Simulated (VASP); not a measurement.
# Ge2As in VASP: notebook

Runs on Ge2As. Level: PBE. Tasks: single point.

All numbers are computed with VASP 6.6.1; they aren't measurements. Logs are shortened: lines on timing, memory, paths and dates and some standing lists are left out, and cuts for length are marked.

### Step 1. The cell of the first run

The cell holds a disordered packing, 21 atoms: a = 8.299 Å, b = 7.757 Å, c = 7.835 Å, α = 91.55°, β = 89.55°, γ = 88.32°.

### Step 2. Single point, PBE

INCAR

```
PREC = Accurate ; ENCUT = 520
EDIFF = 1E-7 ; ISMEAR = -1
SIGMA = 0.2585 ; LREAL = Auto
LASPH = T ; NELM = 60
ALGO = Normal ; ISIF = 2
LWAVE = F ; LCHARG = F
GGA = PE ; NBANDS = 132
ISYM = 0
```

KPOINTS

```
Automatic mesh
0
Gamma
  1 1 1
  0.25 0.25 0.25
```

POSCAR

```
Ge2As
1.0
    8.2985660000      0.1181100000      0.0324410000
    0.1181100000      7.7552490000     -0.1054300000
    0.0324410000     -0.1054300000      7.8345330000
As Ge
7 14
Direct
    0.6150723010      0.0941556728      0.7654261297
    0.6766807668      0.1891250777      0.0993629430
    0.4731944143      0.8525030415      0.8332291785
    0.8277462798      0.6105508552      0.3900220293
    0.6121285584      0.6101140603      1.0442090502
    0.9626121130      0.9288869312      0.3783795983
    0.2275748141      0.0333906259      0.0865453779
    0.1166533346      0.5130373733      0.8356018386
    0.6819516116      0.9591556601      0.4275659556
    0.3749439272      0.3622270298      1.0742714390
    0.4258012996      0.5430996351      0.6085297713
    0.4671884402      0.8857832090      0.2023994364
    0.8816345696      0.9524728469      0.9369245244
    0.2071617559      0.1929627049      0.3790164038
    0.2781159779      0.7958601132      0.4328523693
    0.9268606034      0.4030230778      0.1073966295
    0.5414631681      0.2629692049      0.4463139330
    0.2726520575      0.5311800754      0.2479340134
    0.7080225559      0.6637791751      0.7238103763
    0.9078496459      0.1740583911      0.6711494387
    0.2090766481      0.9627390943      0.6939527764
```

Potentials or basis: VASP PAW PBE potentials, release 64 (As, Ge_d).

Started as:

```sh
$ cat potpaw_PBE.64/As/POTCAR potpaw_PBE.64/Ge_d/POTCAR > POTCAR
$ mpirun -np 1 vasp_std > vasp.out
```

OUTCAR:

```text
PREC = Accurate
   ENCUT = 520
   EDIFF = 1E-7
   ISMEAR = -1
   LREAL = Auto
   LASPH = T
   NELM = 60
   ISIF = 2
   GGA = PE
   ISYM = 0

 ion  position               nearest neighbor table
   1  0.615  0.094  0.765-   3 2.31  20 2.63   2 2.75  13 2.81   9 2.86  17 2.91
   2  0.677  0.189  0.099-  16 2.70  13 2.75   1 2.75  10 2.82
   3  0.473  0.853  0.833-   1 2.31  19 2.53  21 2.59   5 2.77  12 2.90
   4  0.828  0.611  0.390-   6 2.74  16 2.81  19 2.81
   5  0.612  0.610  0.044-  19 2.67  12 2.69   3 2.77  10 2.80
   6  0.963  0.929  0.378-   9 2.36   4 2.74  15 2.83
   7  0.228  0.033  0.087-  12 2.46  14 2.58  10 2.86
   8  0.117  0.513  0.836-  16 2.81
   9  0.682  0.959  0.428-   6 2.36  12 2.58  17 2.60   1 2.86
  10  0.375  0.362  0.074-  18 2.03   5 2.80   2 2.82   7 2.86
  11  0.426  0.543  0.609-  17 2.64  15 2.70  19 2.70
  12  0.467  0.886  0.202-   7 2.46  15 2.51   9 2.58   5 2.69   3 2.90
  13  0.882  0.952  0.937-   2 2.75  20 2.75   1 2.81
  14  0.207  0.193  0.379-   7 2.58  17 2.89  18 2.91
  15  0.278  0.796  0.433-  21 2.45  18 2.48  12 2.51  11 2.70   6 2.83
  16  0.927  0.403  0.107-   2 2.70   8 2.81   4 2.81
  17  0.541  0.263  0.446-   9 2.60  11 2.64  14 2.89   1 2.91
  18  0.273  0.531  0.248-  10 2.03  15 2.48  14 2.91
  19  0.708  0.664  0.724-   3 2.53   5 2.67  11 2.70   4 2.81
  20  0.908  0.174  0.671-   1 2.63  13 2.75
  21  0.209  0.963  0.694-  15 2.45   3 2.59

IMPORTANT INFORMATION: All symmetrisations will be switched off!
NOSYMM: (Re-)initialisation of all symmetry stuff for point group C_1.

----------------------------------------------------------------------------------------

                                     Primitive cell

  volume of cell :     504.0000

  direct lattice vectors                    reciprocal lattice vectors
     8.298566000  0.118110000  0.032441000     0.120531022 -0.001842772 -0.000523890
     0.118110000  7.755249000 -0.105430000    -0.001842772  0.128996693  0.001743550
     0.032441000 -0.105430000  7.834533000    -0.000523890  0.001743550  0.127665659

  length of vectors
     8.299469865  7.756864863  7.835309517     0.120546247  0.129021636  0.127678639

  position of ions in fractional coordinates (direct lattice)
     0.615072301  0.094155673  0.765426130
     0.676680767  0.189125078  0.099362943
     0.473194414  0.852503042  0.833229178
     0.827746280  0.610550855  0.390022029
     0.612128558  0.610114060  0.044209050
     0.962612113  0.928886931  0.378379598
[... 13 lines left out ...]
     0.907849646  0.174058391  0.671149439
     0.209076648  0.962739094  0.693952776
[... 77 lines left out ...]
   NFREE  =      0    steps in history (QN), initial steepest desc. (CG)
   ISIF   =      2    stress and relaxation
   ISYM   =      0    0-nonsym 1-usesym 2-fastsym
   POTIM  = 0.5000    time-step for ionic-motion
   TEBEG  =    0.0;   TEEND  =   0.0 temperature during run
   PSTRESS=    0.0 pullay stress
   NELECT =     231.0000    total number of electrons
   NUPDOWN=      -1.0000    fix difference up-down
   EMIN   =  10.00;   EMAX   =-10.00  energy-range for DOS
   EFERMI =   0.00;   METHOD = LEGACY
   ISMEAR =    -1;   SIGMA  =   0.26  broadening in eV -4-tet -1-fermi 0-gaus
   EFERMI_NEDOS =   21; number of points for ismear=-14 and -15
   IALGO  =     38    algorithm
   IMIX   =      4    mixing-type and parameters
     AMIX     =   0.40;   BMIX     =  1.00
     AMIX_MAG =   1.60;   BMIX_MAG =  1.00
  volume/ion in A,a.u.               =      24.00       161.96
  Fermi-wavevector in a.u.,A,eV,Ry     =   1.262221  2.385251 21.676817  1.593201
  Thomas-Fermi vector in A             =   2.395640
   LORBIT       =      0    0 simple, 1 ext, 2 COOP (PROOUT), +10 PAW based schemes
   GGA     = PE    functional components
   LHFCALC =     F    Hartree Fock is set to
   AEXX    =    0.0000 exact exchange contribution
   IVDW    =     0    specifies the selected vdW correction
   LEPSILON=     F    determine dielectric tensor
   LRPA    =     F    only Hartree local field effects (RPA)
 non-spin polarized calculation
  energy-cutoff  :      520.00
  volume of cell :      504.00
 maximum number of plane-waves:     13581
 NGX is ok and might be reduce to    64
   NGX = 31   NGY = 29   NGZ = 29

 number of electron     230.9999978 magnetization

 Free energy of the ion-electron system (eV)
  ---------------------------------------------------
  ext. energy  EPLUGINS =         0.00000000
  ---------------------------------------------------
  free energy    TOTEN  =       -85.31872333 eV

  energy without entropy =      -82.68104750  energy(sigma->0) =      -83.99988541

 E-fermi :   4.2680     XC(G=0):  -9.7402

 val. band max:        4.1246534149   @ k =   0.2500   0.2500   0.2500
 cond. band min:       4.3019817564   @ k =   0.2500   0.2500   0.2500
 fundamental gap:      0.1773283415
 Fermi energy:         4.2680437354

 k-point     1 :       0.2500    0.2500    0.2500
  band No.  band energies     occupation
      1     -21.0041      2.00000
      2     -20.6988      2.00000
      3     -20.6609      2.00000
      4     -20.6357      2.00000
      5     -20.6266      2.00000
      6     -20.6055      2.00000
[... 119 lines left out ...]
    126       6.0043      0.00242
    127       6.2269      0.00102
 [bands above 127 left out]

------------------------ aborting loop because EDIFF is reached ----------------------------------------

  FORCE on cell =-STRESS in cart. coord.  units (eV):
  Direction    XX          YY          ZZ          XY          YZ          ZX
  --------------------------------------------------------------------------------------
  -------------------------------------------------------------------------------------
  Total        3.7000033      5.2989086      5.1632520     -3.8701703      8.4006790     -8.6205834
  in kB       11.7620260     16.8448230     16.4135809    -12.3029738     26.7051123    -27.4041718
  external PRESSURE =      15.0068100 kB  Pullay stress =       0.0000000 kB

 VOLUME and BASIS-vectors are now :
 -----------------------------------------------------------------------------
  energy-cutoff  :      520.00
  volume of cell :      504.00
      direct lattice vectors                 reciprocal lattice vectors
     8.298566000  0.118110000  0.032441000     0.120531022 -0.001842772 -0.000523890
     0.118110000  7.755249000 -0.105430000    -0.001842772  0.128996693  0.001743550
     0.032441000 -0.105430000  7.834533000    -0.000523890  0.001743550  0.127665659

 POSITION                                       TOTAL-FORCE (eV/Angst)
 -----------------------------------------------------------------------------------
      5.14017      0.72215      6.00678         0.612386      1.812244     -0.454280
      5.64104      1.53616      0.78047         0.280362      0.143767     -0.040777
      4.05455      6.57942      6.45343        -1.182983     -1.266197      0.429289
      6.95387      4.79162      3.01812        -0.034006      0.161829     -0.226051
      5.15328      4.79922      0.30189         0.079054     -0.496658      0.008927
      8.11029      7.27755      2.89772         0.988468     -0.226371      0.071856
[... 13 lines left out ...]
      7.57618      1.38633      5.26924         0.648181      0.153975     -0.020160
      1.87126      7.41781      5.34208        -0.600183      0.648912      0.467308
 -----------------------------------------------------------------------------------
    total drift:                               -0.000545     -0.002454     -0.003559

  FREE ENERGIE OF THE ION-ELECTRON SYSTEM (eV)
  ---------------------------------------------------
  free  energy   TOTEN  =       -85.3187233301 eV

  energy  without entropy=      -82.6810474987  energy(sigma->0) =      -83.99988541
```

OSZICAR:

```text
N       E                     dE             d eps       ncg     rms          rms(c)
DAV:   1     0.371800622957E+04    0.37180E+04   -0.93671E+04   320   0.407E+03
DAV:   2     0.775927513025E+03   -0.29421E+04   -0.28460E+04   264   0.123E+03
DAV:   3     0.305708380448E+02   -0.74536E+03   -0.72171E+03   272   0.302E+02
DAV:   4    -0.780162557206E+02   -0.10859E+03   -0.10309E+03   312   0.118E+02
DAV:   5    -0.857658572560E+02   -0.77496E+01   -0.75207E+01   296   0.308E+01    0.851E+00
DAV:   6    -0.853536496873E+02    0.41221E+00   -0.48789E+00   384   0.133E+01    0.466E+00
DAV:   7    -0.853219903246E+02    0.31659E-01   -0.11064E+00   336   0.605E+00    0.211E+00
DAV:   8    -0.853148741019E+02    0.71162E-02   -0.22624E-01   304   0.461E+00    0.490E-01
DAV:   9    -0.853174673124E+02   -0.25932E-02   -0.48903E-02   328   0.246E+00    0.264E-01
DAV:  10    -0.853182156883E+02   -0.74838E-03   -0.11622E-02   296   0.134E+00    0.108E-01
DAV:  11    -0.853185646740E+02   -0.34899E-03   -0.36031E-03   304   0.931E-01    0.456E-02
DAV:  12    -0.853186676144E+02   -0.10294E-03   -0.12902E-03   320   0.381E-01    0.271E-02
DAV:  13    -0.853187030804E+02   -0.35466E-04   -0.39348E-04   304   0.265E-01    0.120E-02
DAV:  14    -0.853187158984E+02   -0.12818E-04   -0.13561E-04   336   0.139E-01    0.589E-03
DAV:  15    -0.853187216630E+02   -0.57646E-05   -0.58559E-05   304   0.590E-02    0.416E-03
DAV:  16    -0.853187225548E+02   -0.89181E-06   -0.12933E-05   336   0.524E-02    0.171E-03
DAV:  17    -0.853187233345E+02   -0.77974E-06   -0.87202E-06   248   0.175E-02    0.115E-03
DAV:  18    -0.853187233301E+02    0.44674E-08   -0.83160E-07   216   0.135E-02
   1 F= -.85318723E+02 E0= -.83999885E+02  d E =-.263768E+01
```

stdout:

```text
POSCAR found type information on POSCAR AsGe
 POSCAR found :  2 types and      21 ions
 scaLAPACK will be used
 LDA part: xc-table for (Slater+PW92), standard interpolation
 POSCAR, INCAR and KPOINTS ok, starting setup
 FFT: planning ... GRIDC
 FFT: planning ... GRID_SOFT
 FFT: planning ... GRID
 WAVECAR not read
 entering main loop
```

Wall time 2.1 min (1 thread of Intel Xeon Platinum 8488C (Sapphire Rapids), shared host); peak memory 0.49 GiB.

Results:

| Quantity | Value |
| --- | --- |
| Free energy | -85.3187 eV |
| Pressure | 1.5 GPa |
| Largest force | 7.399 eV/Å |
| Band gap on the k mesh | zero (an odd number of electrons rules out a gap without spin polarisation) |

Forces in eV/Å, atoms in the order of the input:
```
As   0.612  1.812 -0.454
As   0.280  0.144 -0.041
As  -1.183 -1.266  0.429
As  -0.034  0.162 -0.226
As   0.079 -0.497  0.009
As   0.988 -0.226  0.072
As  -0.276  0.390 -0.553
Ge   0.221 -0.289  0.012
Ge  -0.648 -0.178  0.453
Ge   3.098 -4.147 -5.287
Ge  -0.457 -0.131  0.134
Ge   0.499 -0.034 -0.271
Ge   0.119 -0.095 -0.101
Ge   0.175  0.408  0.725
Ge  -0.086 -1.103 -0.111
Ge  -0.292  0.326  0.306
Ge  -0.437  0.304  0.106
Ge  -3.471  4.058  4.461
Ge   0.763 -0.440 -0.112
Ge   0.648  0.154 -0.020
Ge  -0.600  0.649  0.467
```

Stress tensor (GPa, compression positive):
```
 1.18 -1.23 -2.74
-1.23  1.68  2.67
-2.74  2.67  1.64
```

Caveat: the k points lie up to 0.81 Å⁻¹ apart, too coarse for converged energies and pressures of a metal; the atoms stand as in a frame of molecular dynamics.

### Step 3. Single point, PBE

INCAR

```
SYSTEM = Ge2As
PREC = Accurate ; ENCUT = 520
EDIFF = 1E-6 ; ISMEAR = -1
SIGMA = 0.1861 ; LREAL = Auto
LASPH = .TRUE. ; NELM = 60
ALGO = Normal ; ISIF = 2
LWAVE = .FALSE. ; LCHARG = .FALSE.
GGA = PE ; ISYM = 0
NBANDS = 132
```

KPOINTS is that of step 2.

POSCAR

```
Ge2As
1.0
    8.2985660000      0.1181100000      0.0324410000
    0.1181100000      7.7552490000     -0.1054300000
    0.0324410000     -0.1054300000      7.8345330000
As Ge
7 14
Direct
    0.5842681910      0.1247419310      0.7701854466
    0.6856903306      0.1794426340      0.1225475924
    0.4580963850      0.8443336439      0.8486997236
    0.8466509073      0.5777579623      0.4052148124
    0.5870024792      0.5941418474      0.0656912706
    0.9566138165      1.0013872094      0.3985470155
    0.2195449129      0.0522797333      0.0447671349
    0.1528976704      0.5623802500      0.8243537421
    0.6617187225      0.9739413746      0.4549888069
    0.3964520397      0.3323859075      0.0444031757
    0.4249456368      0.5383446382      0.6098363507
    0.4652586256      0.8586973197      0.1632763565
    0.8844041354      0.9582706640      0.9998632365
    0.1715880134      0.2051852911      0.4084063720
    0.2527803550      0.8002347684      0.4196791697
    0.9375179921      0.4566997464      0.1046903285
    0.5400592509      0.3025393382      0.4185364540
    0.1809866449      0.5556020296      0.2524653013
    0.7132759563      0.7243967695      0.7142781537
    0.8738324694      0.1297077965      0.6801822258
    0.2330548586      0.9717942734      0.6597901544
```

Potentials or basis: VASP PAW PBE potentials, release 64 (As, Ge_d).

Started as:

```sh
$ cat potpaw_PBE.64/As/POTCAR potpaw_PBE.64/Ge_d/POTCAR > POTCAR
$ mpirun -np 1 vasp_std > vasp.out
```

It took 1.9 min on 1 thread of Intel Xeon Platinum 8488C (Sapphire Rapids), shared host; peak memory 0.49 GiB.

Results (log left out):

```
Free energy            : -85.0436 eV
Pressure               : 0.8 GPa
Largest force          : 2.337 eV/Å
Band gap on the k mesh : zero (an odd number of electrons rules out a gap without spin polarisation)
```

Forces on the atoms (eV/Å):
```
As  -0.467  0.993  0.125
As  -0.132  0.590  0.082
As  -0.674 -0.799 -0.818
As   0.134  0.061 -0.150
As   0.884 -1.072 -0.632
As  -0.232 -1.324 -1.014
As  -0.385  0.198  0.586
Ge   0.117 -0.252 -0.159
Ge  -0.862 -0.628 -0.193
Ge  -0.342  0.342 -0.074
Ge  -0.823  0.564  0.546
Ge  -0.398  1.384  1.772
Ge   0.608 -0.465 -0.747
Ge   1.366  1.272 -0.084
Ge   0.609 -0.965 -0.941
Ge  -0.871 -0.321 -0.299
Ge  -0.005 -0.301 -0.349
Ge  -0.041 -1.112 -0.259
Ge   1.096 -0.379 -0.342
Ge   0.839  0.627  1.286
Ge  -0.421  1.586  1.663
```

Stress tensor (GPa, compression positive):
```
 0.14  0.18 -1.06
 0.18  0.58  2.47
-1.06  2.47  1.59
```

Levels at points of the mesh, in eV from the Fermi level:
```tsv
k point	band 113	band 114	band 115	band 116	band 117	band 118	band 119	band 120
(0.25, 0.25, 0.25)	-0.55	-0.28	-0.12	-0.05	0.14	0.35	0.50	0.68
```

Caveat: the k points lie up to 0.81 Å⁻¹ apart, too coarse for converged energies and pressures of a metal; the atoms stand as in a frame of molecular dynamics.

### Step 4. Single point, PBE

INCAR

```
PREC     = Accurate       # precision mode
ENCUT    = 520            # plane-wave cutoff, eV
EDIFF    = 1E-6           # SCF threshold, eV
ISMEAR   = -1             # smearing method
SIGMA    = 0.1861         # smearing width, eV
LREAL    = Auto         
LASPH    = T              # aspherical terms in the spheres
NELM     = 60             # most SCF steps
ALGO     = Normal         # electronic algorithm
ISIF     = 2              # what is computed and relaxed
LWAVE    = F              # write WAVECAR
LCHARG   = F              # write CHGCAR
GGA      = PE             # functional
NBANDS   = 132            # bands
ISYM     = 0
```

KPOINTS is that of step 3.

POSCAR

```
Ge2As
1.0
    8.2985660000      0.1181100000      0.0324410000
    0.1181100000      7.7552490000     -0.1054300000
    0.0324410000     -0.1054300000      7.8345330000
As Ge
7 14
Direct
    0.5758269295      0.1259249364      0.7945571057
    0.6776081172      0.1829478844      0.1299695732
    0.4397917056      0.8384641020      0.8369504586
    0.8013200635      0.5526121794      0.3983397961
    0.5908840350      0.5878007260      0.0610860866
    0.9210086150      0.9988573683      0.4294312235
    0.2078596877      0.0854042492      0.0202079682
    0.1789461334      0.5915840468      0.8127280228
    0.5905226729      0.9955150854      0.4904391888
    0.3776049915      0.3123121176      0.0522447455
    0.4512388463      0.5624282830      0.6476448787
    0.4364276676      0.8817419853      0.1517416427
    0.8587519299      0.9778081577      0.9941281175
    0.1364534787      0.2704797695      0.4406286877
    0.2611006884      0.8014846212      0.3842778065
    0.9206680806      0.4747517901      0.0954420242
    0.5358513340      0.3008976171      0.4455880245
    0.1614091843      0.5168005440      0.2443795956
    0.7269295232      0.7709998491      0.6725927625
    0.8803271879      0.1317643847      0.7132036108
    0.2296673268      1.0038393103      0.6645624112
```

Started as:

```sh
$ cat potpaw_PBE.64/As/POTCAR potpaw_PBE.64/Ge_d/POTCAR > POTCAR
$ mpirun -np 1 vasp_std > vasp.out
```

It took 1.7 min on 1 thread of Intel Xeon Platinum 8488C (Sapphire Rapids), shared host; peak memory 0.5 GiB.

The run converged. Its results:

- Free energy: -84.9195 eV
- Pressure: 1.3 GPa
- Largest force: 2.409 eV/Å
- Band gap on the k mesh: zero (an odd number of electrons rules out a gap without spin polarisation)

Forces in eV/Å, atoms in the order of the input:
```
As   0.087  1.053  0.308
As  -0.528  0.922  0.836
As  -0.523 -0.891  0.106
As  -0.068 -0.289 -0.283
As   0.463  0.004  0.300
As   0.394 -0.298 -0.777
As  -1.440 -1.383  0.056
Ge   0.085 -0.133 -0.284
Ge   0.013 -0.734 -1.226
Ge   0.778  2.259  0.312
Ge  -0.908 -0.368 -0.303
Ge   1.003  0.373  0.535
Ge   0.720 -1.375 -0.504
Ge   0.203 -0.579  0.861
Ge  -0.740 -0.581  1.035
Ge  -2.056 -0.362 -0.683
Ge  -0.172  1.038 -0.581
Ge   1.492  0.610  0.332
Ge   1.068 -0.476 -0.076
Ge   0.554  0.751  0.347
Ge  -0.425  0.459 -0.310
```

Stress tensor (GPa, compression positive):
```
 0.42  0.49 -1.23
 0.49  0.71  0.63
-1.23  0.63  2.83
```

Levels at points of the mesh, in eV from the Fermi level:
```tsv
k point	band 113	band 114	band 115	band 116	band 117	band 118	band 119	band 120
(0.25, 0.25, 0.25)	-0.47	-0.31	-0.15	-0.01	0.20	0.32	0.39	0.57
```

Caveat: the k points lie up to 0.81 Å⁻¹ apart, too coarse for converged energies and pressures of a metal; the atoms stand as in a frame of molecular dynamics.

(Part 1 of 2 ends here.)
